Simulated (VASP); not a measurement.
# A VASP study of La2SbAs (PBEsol): structure first, properties next, part 3 of 4

Wanted: the relaxed cell of La2SbAs and its properties. The cell is invented: it takes the structure of COD entry 1527913, LaAs (space group 225 there), with some of its atoms replaced by other elements, volume scaled by an estimate. It may not be a known or stable phase.

VASP 6.6.1, plane waves and PAW; the level of theory is named at each step.

So far. Step 3 (Relaxing cell and atoms (PBEsol)): It ends with a largest force of 0.001 eV/Å and a pressure of 0.01 GPa. Step 4 (Density, ELF and potential (PBEsol)): In this run the pressure is 0.01 GPa, small enough to go on; single stress components reach 0.02 GPa. The relaxed cell has a = 4.434, c = 21.813 Å (conventional setting).

**5. Bands along the symmetry lines (PBEsol)**

Level of this step: PBEsol; plane waves and PAW (La, Sb, As); invented cell (VASP).

The mesh alone shows little of the dispersion and can miss band extrema, so KPOINTS_OPT adds a path through the symmetry points after the self-consistent cycle.

The input, INCAR:

```
SYSTEM = La2SbAs
PREC = Accurate
ENCUT = 400
EDIFF = 1E-06
NELM = 100
ISMEAR = 0
SIGMA = 0.05
LREAL = .FALSE.
ALGO = Normal
GGA = PS
NBANDS = 30
LORBIT = 11
LWAVE = .FALSE.
LCHARG = .FALSE.
KPAR = 2
```

The input, POSCAR:

```
La2SbAs
1.0
    2.2170043872      1.2799881676      7.2708723958
   -2.2170043872      1.2799881676      7.2708723958
    0.0000000000     -2.5599763350      7.2708723958
La Sb As
2 1 1
Direct
    0.7551351282      0.7551351282      0.7551351282
    0.2448648718      0.2448648718      0.2448648718
    0.0000000000      0.0000000000      0.0000000000
    0.5000000000      0.5000000000      0.5000000000
```

The input, KPOINTS:

```
Automatic mesh
0
Gamma
5 5 5
0 0 0
```

The input, KPOINTS_OPT:

```
Line mode
16
Line-mode
Reciprocal
  0.00000000   0.00000000   0.00000000 GAMMA
  0.50000000   0.00000000   0.00000000 L

  0.50000000   0.00000000   0.00000000 L
  0.50000000   0.18732749  -0.18732749 B1

  0.81267251   0.50000000   0.18732749 B
  0.50000000   0.50000000   0.50000000 Z

  0.50000000   0.50000000   0.50000000 Z
  0.00000000   0.00000000   0.00000000 GAMMA

  0.00000000   0.00000000   0.00000000 GAMMA
  0.34366374   0.00000000  -0.34366374 X

  0.65633626   0.34366374   0.00000000 Q
  0.50000000   0.50000000   0.00000000 F

  0.50000000   0.50000000   0.00000000 F
  0.65633626   0.65633626   0.18732749 P1

  0.65633626   0.65633626   0.18732749 P1
  0.50000000   0.50000000   0.50000000 Z

  0.50000000   0.00000000   0.00000000 L
  0.81267251   0.34366374   0.34366374 P
```

PAW data sets: La, Sb and As (PBE family, release 64).

Run with:

```bash
$ mpirun -np 2 vasp_std
```

Output:

```text
[... set-up lines as in an earlier step ...]
 entering main loop
       N       E                     dE             d eps       ncg     rms          rms(c)
DAV:   1     0.310369775209E+03    0.31037E+03   -0.91432E+03  1148   0.105E+03
DAV:   2     0.224300214200E+02   -0.28794E+03   -0.26767E+03  1458   0.230E+02
DAV:   3    -0.229070087299E+02   -0.45337E+02   -0.42924E+02  1686   0.120E+02
DAV:   4    -0.258924177928E+02   -0.29854E+01   -0.29608E+01  2176   0.270E+01
DAV:   5    -0.261396838658E+02   -0.24727E+00   -0.24706E+00  1972   0.751E+00    0.493E+00
DAV:   6    -0.259018800484E+02    0.23780E+00   -0.11819E+00  2100   0.392E+00    0.296E+00
DAV:   7    -0.258715573027E+02    0.30323E-01   -0.18918E-01  2042   0.206E+00    0.109E+00
DAV:   8    -0.258717167013E+02   -0.15940E-03   -0.29694E-02  2088   0.108E+00    0.192E-01
DAV:   9    -0.258721352678E+02   -0.41857E-03   -0.34353E-03  2128   0.362E-01    0.109E-01
DAV:  10    -0.258724547491E+02   -0.31948E-03   -0.10644E-03  2120   0.172E-01    0.466E-02
DAV:  11    -0.258725279242E+02   -0.73175E-04   -0.52398E-04  2242   0.112E-01    0.290E-02
DAV:  12    -0.258725589890E+02   -0.31065E-04   -0.13811E-04  2264   0.409E-02    0.179E-02
DAV:  13    -0.258725698654E+02   -0.10876E-04   -0.77364E-05  1962   0.354E-02    0.313E-03
DAV:  14    -0.258725699303E+02   -0.64942E-07   -0.14469E-05  2248   0.177E-02    0.234E-03
DAV:  15    -0.258725700204E+02   -0.90053E-07   -0.58176E-07  1098   0.400E-03
   1 F= -.25872570E+02 E0= -.25872172E+02  d E =-.796612E-03
 Start KPOINTS_OPT (optional k-point list driver)
k-point batch [1-19\144]
       N       E                     dE             ncg
DAV:   1     0.326777474545E+04   -0.51350E+04     1148
DAV:   2    -0.223578601868E+04   -0.55036E+04     1444
DAV:   3    -0.307066123971E+04   -0.83488E+03     1700
DAV:   4    -0.313250675983E+04   -0.61846E+02     2162
DAV:   5    -0.313757668092E+04   -0.50699E+01     1960
DAV:   6    -0.313851503898E+04   -0.93836E+00     2186
DAV:   7    -0.313856808143E+04   -0.53042E-01     1992
DAV:   8    -0.313857530300E+04   -0.72216E-02     2192
DAV:   9    -0.313857578894E+04   -0.48594E-03     1968
DAV:  10    -0.313857586776E+04   -0.78822E-04     2064
DAV:  11    -0.313857587481E+04   -0.70450E-05     1576
DAV:  12    -0.313857587567E+04   -0.86441E-06     1440
[...]
k-point batch [134-144\144]
       N       E                     dE             ncg
DAV:   1     0.633457839916E+04   -0.67977E+04      668
DAV:   2     0.321189904456E+04   -0.31227E+04      844
DAV:   3     0.273797176430E+04   -0.47393E+03     1062
DAV:   4     0.270380766064E+04   -0.34164E+02     1170
DAV:   5     0.270125756273E+04   -0.25501E+01     1136
DAV:   6     0.270079640423E+04   -0.46116E+00     1244
DAV:   7     0.270077596344E+04   -0.20441E-01     1168
DAV:   8     0.270077407600E+04   -0.18874E-02     1250
DAV:   9     0.270077396431E+04   -0.11170E-03     1160
DAV:  10     0.270077395176E+04   -0.12542E-04     1040
DAV:  11     0.270077395063E+04   -0.11285E-05      912
DAV:  12     0.270077395052E+04   -0.11159E-06      784
```

Wall time 15 min (2 MPI ranks of AMD EPYC 7R43, shared host); peak memory 0.71 GiB; 29 min of CPU time.

OUTCAR, selected parts (step 5):

```text
   k-points           NKPTS =     19   k-points in BZ     NKDIM =     19   number of bands    NBANDS=     30

   NELECT =      32.0000    total number of electrons

 E-fermi :   6.3843

 k-point     1 :       0.0000    0.0000    0.0000
  band No.  band energies     occupation
    ...
      9      -3.2483      2.00000
     10      -1.4410      2.00000
     11       3.1626      2.00000
     12       4.6592      2.00000
     13       4.6592      2.00000
     14       6.6191      0.00000
     15       6.7329      0.00000
     16       6.7329      0.00000
     17       7.8509      0.00000
     18       7.8509      0.00000
    ...

  Total        0.0036360      0.0036360      0.0165214      0.0000000      0.0000000      0.0000000
  in kB        0.0470568      0.0470568      0.2138191      0.0000000      0.0000000      0.0000000
  external PRESSURE =       0.1026442 kB  Pullay stress =       0.0000000 kB

 POSITION                                       TOTAL-FORCE (eV/Angst)
 -----------------------------------------------------------------------------------
      0.00000      0.00000     16.47147         0.000000     -0.000000     -0.001449
      0.00000      0.00000      5.34114         0.000000      0.000000      0.001449
      0.00000      0.00000      0.00000         0.000000      0.000000     -0.000000
      0.00000      0.00000     10.90631        -0.000000      0.000000      0.000000
 -----------------------------------------------------------------------------------
    total drift:                                0.000000     -0.000000      0.000000

  FREE ENERGIE OF THE ION-ELECTRON SYSTEM (eV)
  ---------------------------------------------------
  free  energy   TOTEN  =       -25.8725700204 eV

  energy  without entropy=      -25.8717734086  energy(sigma->0) =      -25.87217171

[... 8 parts as in an earlier step ...]

[... 8 further parts left out ...]
```

Spin-orbit coupling is off here; it can split and shift levels that hold much weight on La and Sb by tenths of an eV or more.

Numbers from this step:

```
SCF cycles : 15
bands      : 30
pressure   : 0.01026 GPa
```

Electronic bands along the path, in eV, zero at the Fermi level; # counts the bands kept in this run:

| point | #4 | #5 | #6 | #7 | #8 | #9 | #10 | #11 |
| --- | --- | --- | --- | --- | --- | --- | --- | --- |
| Γ | -1.73 | 0.23 | 0.35 | 0.35 | 1.47 | 1.47 | 1.49 | 2.17 |
| 0.47 of the way | -1.49 | -1.29 | -0.59 | -0.32 | 1.09 | 2.04 | 2.15 | 2.22 |
| L | -1.38 | -1.30 | -1.29 | -0.73 | 1.05 | 1.46 | 2.49 | 2.52 |
| 0.47 of the way | -1.44 | -1.36 | -1.15 | -1.04 | 1.56 | 1.95 | 2.28 | 2.32 |
| B1 | -1.39 | -1.30 | -1.20 | -1.19 | 1.56 | 1.80 | 2.29 | 2.44 |
| jump to B | -1.39 | -1.30 | -1.20 | -1.19 | 1.56 | 1.80 | 2.29 | 2.44 |
| 0.53 of the way | -1.33 | -0.86 | -0.78 | -0.71 | 1.12 | 1.25 | 2.40 | 2.47 |
| Z | -1.35 | -1.35 | -0.57 | -0.57 | 1.65 | 1.68 | 1.94 | 1.94 |
| 0.47 of the way | -1.56 | -0.67 | -0.16 | -0.16 | 1.55 | 1.68 | 1.68 | 1.94 |
| Γ | -1.73 | 0.23 | 0.35 | 0.35 | 1.47 | 1.47 | 1.49 | 2.17 |
| 0.47 of the way | -1.42 | -1.30 | -1.04 | -0.59 | 1.70 | 1.82 | 2.06 | 2.16 |
| X | -1.37 | -1.34 | -1.20 | -1.18 | 1.58 | 2.04 | 2.09 | 2.47 |
| jump to Q | -1.37 | -1.34 | -1.20 | -1.18 | 1.58 | 2.04 | 2.09 | 2.47 |
| 0.53 of the way | -1.55 | -1.28 | -1.03 | -0.52 | 0.56 | 2.14 | 2.39 | 2.49 |
| F | -1.66 | -1.27 | -0.23 | -0.17 | -0.09 | 2.18 | 2.48 | 2.48 |
| 0.53 of the way | -1.64 | -1.32 | -0.38 | -0.12 | -0.03 | 2.18 | 2.47 | 2.48 |
| P1 | -1.60 | -1.44 | -0.53 | -0.18 | 0.12 | 2.16 | 2.44 | 2.48 |
| 0.47 of the way | -1.52 | -1.00 | -0.56 | -0.28 | 0.50 | 1.95 | 2.09 | 2.48 |
| Z | -1.35 | -1.35 | -0.57 | -0.57 | 1.65 | 1.68 | 1.94 | 1.94 |
| jump to L | -1.38 | -1.30 | -1.29 | -0.73 | 1.05 | 1.46 | 2.49 | 2.52 |
| 0.53 of the way | -1.51 | -1.47 | -0.99 | -0.47 | 0.59 | 1.90 | 2.43 | 2.50 |
| P | -1.60 | -1.44 | -0.53 | -0.18 | 0.12 | 2.16 | 2.44 | 2.48 |

Of the projections kept (La, Sb, As), the largest for each band there, as a share of the weight inside these atoms' spheres; weight between the spheres isn't counted:

| point | #4 | #5 | #6 | #7 | #8 | #9 | #10 | #11 |
| --- | --- | --- | --- | --- | --- | --- | --- | --- |
| Γ | La 0.42 | La 0.39 | La 0.41 | La 0.41 | La 0.95 | La 0.95 | La 0.95 | La 0.98 |
| L | As 0.62 | Sb 0.56 | As 0.61 | Sb 0.59 | La 0.86 | La 0.87 | La 0.99 | La 1.00 |
| B1 | As 0.52 | La 0.39 | As 0.45 | Sb 0.56 | La 0.90 | La 0.91 | La 0.97 | La 0.98 |
| B | As 0.52 | La 0.39 | As 0.45 | Sb 0.56 | La 0.90 | La 0.91 | La 0.97 | La 0.98 |
| Z | As 0.59 | As 0.59 | Sb 0.54 | Sb 0.54 | La 0.90 | La 0.95 | La 0.96 | La 0.96 |
| Γ | La 0.42 | La 0.39 | La 0.41 | La 0.41 | La 0.95 | La 0.95 | La 0.95 | La 0.98 |

There is no gap at this level.

**6. Total and projected DOS (PBEsol)**

Here the states are counted by energy and projected on the atoms. The mesh is finer than in the run before.

INCAR, as its differences from that of step 5:

```diff
@@ -5,3 +5,3 @@
 NELM = 100
-ISMEAR = 0
+ISMEAR = -5
 SIGMA = 0.05
@@ -15 +15,2 @@
 KPAR = 2
+NEDOS = 2001
```

POSCAR is that of step 5.

The input, KPOINTS:

```
Automatic mesh
0
Gamma
8 8 8
0 0 0
```

Run with:

```bash
$ mpirun -np 2 vasp_std
```

Output:

```text
[... set-up lines as in an earlier step ...]
 entering main loop
       N       E                     dE             d eps       ncg     rms          rms(c)
DAV:   1     0.311067075896E+03    0.31107E+03   -0.91182E+03  3908   0.106E+03
DAV:   2     0.224007286104E+02   -0.28867E+03   -0.26750E+03  5020   0.231E+02
DAV:   3    -0.229361935871E+02   -0.45337E+02   -0.43040E+02  5786   0.122E+02
DAV:   4    -0.259247867971E+02   -0.29886E+01   -0.29616E+01  7338   0.274E+01
DAV:   5    -0.261629244811E+02   -0.23814E+00   -0.23788E+00  6840   0.755E+00    0.493E+00
DAV:   6    -0.259205300241E+02    0.24239E+00   -0.11529E+00  7094   0.382E+00    0.298E+00
DAV:   7    -0.258891529411E+02    0.31377E-01   -0.18329E-01  6912   0.206E+00    0.108E+00
DAV:   8    -0.258895573130E+02   -0.40437E-03   -0.28076E-02  7024   0.106E+00    0.188E-01
DAV:   9    -0.258901346406E+02   -0.57733E-03   -0.33685E-03  7312   0.356E-01    0.107E-01
DAV:  10    -0.258903463847E+02   -0.21174E-03   -0.96756E-04  7312   0.161E-01    0.447E-02
DAV:  11    -0.258904108273E+02   -0.64443E-04   -0.41545E-04  7736   0.104E-01    0.281E-02
DAV:  12    -0.258904516219E+02   -0.40795E-04   -0.11633E-04  7704   0.398E-02    0.168E-02
DAV:  13    -0.258904712460E+02   -0.19624E-04   -0.75862E-05  6712   0.345E-02    0.344E-03
DAV:  14    -0.258904678398E+02    0.34062E-05   -0.92467E-06  7680   0.152E-02    0.201E-03
DAV:  15    -0.258904641706E+02    0.36691E-05   -0.33155E-07  3784   0.401E-03    0.122E-03
DAV:  16    -0.258904623869E+02    0.17837E-05   -0.49412E-07  3630   0.534E-03    0.107E-03
DAV:  17    -0.258904627629E+02   -0.37592E-06   -0.16841E-07  3102   0.544E-03
   1 F= -.25890463E+02 E0= -.25890463E+02  d E =0.000000E+00
 -----------------------------------------------------------------------------
|                                                                             |
|           W    W    AA    RRRRR   N    N  II  N    N   GGGG   !!!           |
|           W    W   A  A   R    R  NN   N  II  NN   N  G    G  !!!           |
|           W    W  A    A  R    R  N N  N  II  N N  N  G       !!!           |
|           W WW W  AAAAAA  RRRRR   N  N N  II  N  N N  G  GGG   !            |
|           WW  WW  A    A  R   R   N   NN  II  N   NN  G    G                |
|           W    W  A    A  R    R  N    N  II  N    N   GGGG   !!!           |
|                                                                             |
|     Tetrahedron method does not include variations of the Fermi             |
|     occupations, so forces and stress will be inaccurate. We suggest        |
|     using a different smearing scheme ISMEAR = 1 or 2 for metals in         |
|     relaxations.                                                            |
|                                                                             |
 -----------------------------------------------------------------------------
```

Elapsed: 8.2 min, on 2 MPI ranks; peak memory 0.86 GiB.

OUTCAR, selected parts (step 6):

```text
   k-points           NKPTS =     65   k-points in BZ     NKDIM =     65   number of bands    NBANDS=     30

   NELECT =      32.0000    total number of electrons

 E-fermi :   6.5032

 k-point     1 :       0.0000    0.0000    0.0000
  band No.  band energies     occupation
    ...
     11       3.1640      2.00000
     12       4.6599      2.00000
     13       4.6599      2.00000
     14       6.6239      1.87301
     15       6.7408      0.58275
     16       6.7408     -0.23159
     17       7.8495      0.00000
     18       7.8495      0.00000
     19       7.8733      0.00000
     20       8.5517      0.00000
    ...

  Total       -0.0057883     -0.0057883      0.0818067     -0.0000000      0.0000000      0.0000000
  in kB       -0.0749116     -0.0749116      1.0587395     -0.0000000      0.0000000      0.0000000
  external PRESSURE =       0.3029721 kB  Pullay stress =       0.0000000 kB

 POSITION                                       TOTAL-FORCE (eV/Angst)
 -----------------------------------------------------------------------------------
      0.00000      0.00000     16.47147         0.000000     -0.000000     -0.034592
      0.00000      0.00000      5.34114         0.000000      0.000000      0.034592
      0.00000      0.00000      0.00000         0.000000     -0.000000     -0.000000
      0.00000      0.00000     10.90631        -0.000000     -0.000000     -0.000000
 -----------------------------------------------------------------------------------
    total drift:                                0.000000     -0.000000      0.000000

  FREE ENERGIE OF THE ION-ELECTRON SYSTEM (eV)
  ---------------------------------------------------
  free  energy   TOTEN  =       -25.8904627629 eV

  energy  without entropy=      -25.8904627629  energy(sigma->0) =      -25.89046276

[... 6 parts as in an earlier step ...]

[... 10 further parts left out ...]
```

With tetrahedra the forces and stress of a metal are not exact derivatives of the energy.

Numbers from this step:

- SCF cycles: 17
- irreducible k-points: 65
- free energy (TOTEN): -25.89 eV
- Fermi energy: 6.503 eV
- pressure: 0.03030 GPa
- DOS at the Fermi level, one point of the energy grid: 0.3636 states/eV/cell

The density of states has structure finer than the step of the table below, so its rows give means over 0.5 eV, whole bins alone (the curve runs from -12.0 to 2.10 eV). Peaks (eV: height): total -9.32: 15.5, -7.86: 12.0, -2.58: 6.32, -1.57: 20.9, 1.92: 8.23; La f 1.92: 4.02; As s -9.32: 9.02.

States under -12.0 eV and over 2.1 eV are left out. Table of density of states by energy, zero at the Fermi level; means over each step; values in states/eV/cell:

| energy (eV) | total | La f | As s |
| --- | --- | --- | --- |
| -10.0 | 8.1e-5 | 0 | 4.0e-5 |
| -9.5 | 4.36 | 0.00946 | 2.49 |
| -9.0 | 0.148 | 3.5e-4 | 0.0874 |
| -8.5 | 0.00797 | 1.1e-5 | 4.9e-5 |
| -8.0 | 3.97 | 0.0112 | 0.0621 |
| -7.5 | 0.00351 | 1.0e-5 | 1.3e-4 |
| -7.0 | 0 | 0 | 0 |
| -6.5 | 0 | 0 | 0 |
| -6.0 | 0 | 0 | 0 |
| -5.5 | 0 | 0 | 0 |
| -5.0 | 0 | 0 | 0 |
| -4.5 | 0 | 0 | 0 |
| -4.0 | 0 | 0 | 0 |
| -3.5 | 0.0118 | 4.4e-6 | 0 |
| -3.0 | 1.20 | 0.00468 | 0.00216 |
| -2.5 | 2.92 | 0.0206 | 0.00757 |
| -2.0 | 3.55 | 0.0403 | 0.00460 |
| -1.5 | 8.38 | 0.0867 | 0.00517 |
| -1.0 | 5.14 | 0.144 | 0.00786 |
| -0.5 | 2.73 | 0.161 | 0.00187 |
| 0.0 | 0.429 | 0.0420 | 1.6e-4 |
| 0.5 | 0.943 | 0.0978 | 6.5e-4 |
| 1.0 | 2.02 | 0.324 | 0.00255 |
| 1.5 | 3.18 | 0.967 | 0.00419 |

The finer mesh and the other smearing move the Fermi level by +0.12 eV from the 5×5×5 run, one measure of the sampling error in the zero of the bands above.

**7. Bands along the symmetry lines (PBEsol + SOC)**

This step: PBEsol, spin-orbit coupling; plane waves and PAW (La, Sb, As); invented cell (VASP 6.6.1).

The mesh alone shows little of the dispersion and can miss band extrema, so KPOINTS_OPT adds a path through the symmetry points after the self-consistent cycle. Spin-orbit coupling needs spinors and the noncollinear program, where each band holds one electron.

The input, INCAR:

```
SYSTEM = La2SbAs
PREC = Accurate
ENCUT = 400
EDIFF = 1E-06
NELM = 100
ISMEAR = 0
SIGMA = 0.05
LREAL = .FALSE.
ALGO = Normal
GGA = PS
LNONCOLLINEAR = .TRUE.
MAGMOM = 0 0 0 0 0 0 0 0 0 0 0 0
NBANDS = 44
GGA_COMPAT = .FALSE.
LASPH = .TRUE.
LSORBIT = .TRUE.
LMAXMIX = 6
LORBIT = 11
LWAVE = .FALSE.
LCHARG = .FALSE.
KPAR = 2
```

POSCAR is that of step 6.

The input, KPOINTS:

```
Automatic mesh
0
Gamma
4 4 4
0 0 0
```

KPOINTS_OPT is that of step 5.

Run with:

```bash
$ mpirun -np 2 vasp_ncl
```

Output:

```text
[... set-up lines as in an earlier step ...]
 entering main loop
       N       E                     dE             d eps       ncg     rms          rms(c)
DAV:   1     0.355039068444E+03    0.35504E+03   -0.91441E+03  1144   0.146E+03
DAV:   2     0.589708098965E+02   -0.29607E+03   -0.28602E+03  1640   0.341E+02
DAV:   3    -0.167696757045E+02   -0.75740E+02   -0.71976E+02  1844   0.201E+02
DAV:   4    -0.253229749818E+02   -0.85533E+01   -0.83399E+01  1996   0.851E+01
[...]
DAV:  15    -0.265168998359E+02   -0.12784E-04   -0.91023E-05  2008   0.630E-02    0.502E-03
DAV:  16    -0.265169020378E+02   -0.22020E-05   -0.21638E-05  1704   0.377E-02    0.161E-03
DAV:  17    -0.265169028338E+02   -0.79601E-06   -0.74210E-06  1472   0.204E-02
   1 F= -.26516903E+02 E0= -.26516232E+02  d E =-.134235E-02  mag=    -0.0000    -0.0000     0.0000
 Start KPOINTS_OPT (optional k-point list driver)
k-point batch [1-13\144]
       N       E                     dE             ncg
DAV:   1     0.293261700435E+04   -0.81788E+02     1144
DAV:   2    -0.100052729501E+04   -0.39331E+04     1632
DAV:   3    -0.200980833858E+04   -0.10093E+04     1872
DAV:   4    -0.211911970025E+04   -0.10931E+03     2080
[...]
DAV:  17    -0.213883053265E+04   -0.55204E-05     1352
DAV:  18    -0.213883053436E+04   -0.17023E-05     1352
DAV:  19    -0.213883053466E+04   -0.30003E-06     1096
[...]
k-point batch [79-91\144]
       N       E                     dE             ncg
DAV:   1     0.267423374618E+04   -0.79868E+04     1144
DAV:   2    -0.110261712449E+04   -0.37769E+04     1648
```

It took 41 min on 2 MPI ranks.

The run was cut off at its time limit.

The self-consistent loop had finished, and the limit fell in the path of KPOINTS_OPT; fewer path points or more time would be the way on.

[end of part 3 of 4]

[Lines on the potential files, build, host, timing and source positions are cut from VASP's logs without a mark.]

[Logs are printed without paths, hosts, clocks, repeated set-up lines and the standing remarks that a program may print on its own settings, such as how far it seeks lower states.]

[Hosts, paths, dates, database ids (printed as entryN), source tags and the programs' standing remarks are cut or masked in the printed files.]

[A measured line is paired with the nearest computed mode of its activity, which favours agreement.]

[In band tables of VASP the shares of atoms and orbitals are scaled to a sum of 1 inside the atoms' spheres.]
